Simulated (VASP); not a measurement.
OSZICAR of a VASP run on BAs (zinc blende):

OSZICAR:
```
       N       E                     dE             d eps       ncg     rms          rms(c)
DAV:   1     0.142408791833E+02    0.14241E+02   -0.38408E+03   560   0.885E+02
DAV:   2    -0.117049881546E+02   -0.25946E+02   -0.25027E+02   880   0.105E+02
DAV:   3    -0.120385467988E+02   -0.33356E+00   -0.33356E+00   616   0.171E+01
DAV:   4    -0.120390655601E+02   -0.51876E-03   -0.51876E-03   824   0.734E-01
DAV:   5    -0.120390657576E+02   -0.19745E-06   -0.19745E-06   632   0.107E-02    0.491E+00
DAV:   6    -0.114724768734E+02    0.56659E+00   -0.18261E+00   576   0.698E+00    0.243E+00
DAV:   7    -0.114145387732E+02    0.57938E-01   -0.20421E-01   784   0.273E+00    0.952E-01
DAV:   8    -0.114076705549E+02    0.68682E-02   -0.21610E-02   616   0.103E+00    0.117E-01
DAV:   9    -0.114079943790E+02   -0.32382E-03   -0.60473E-04   696   0.199E-01    0.664E-02
DAV:  10    -0.114081780298E+02   -0.18365E-03   -0.29356E-04   672   0.126E-01    0.163E-02
DAV:  11    -0.114081838789E+02   -0.58492E-05   -0.11688E-05   840   0.270E-02    0.138E-02
DAV:  12    -0.114081834787E+02    0.40023E-06   -0.24356E-06   592   0.110E-02    0.220E-03
DAV:  13    -0.114081834890E+02   -0.10285E-07   -0.72760E-08   864   0.221E-03    0.106E-03
DAV:  14    -0.114081836074E+02   -0.11837E-06   -0.12923E-08   416   0.898E-04    0.515E-05
DAV:  15    -0.114081836027E+02    0.47057E-08   -0.67799E-10   304   0.238E-04
   1 F= -.11408184E+02 E0= -.11408184E+02  d E =-.114082E+02
```

### Question
Which electronic solver shows in the log?

### Answer
It is blocked Davidson (ALGO = Normal, or the opening steps of other solvers). The INCAR had ALGO = Normal.

### Question
Can the final energy be trusted as converged?

### Answer
The calculation finished and met its thresholds. It stopped with EDIFF = 1E-8, NELM = 100, NSW = 30 and EDIFFG = -0.001 after 1 ionic step (PBE GGA, plane waves, VASP's PBE PAW potentials (set 64)).

The compound is BAs in the zinc blende structure. This cell is one point of a volume scan, at 0.98 of the reference volume. The start is the result of an earlier pass.
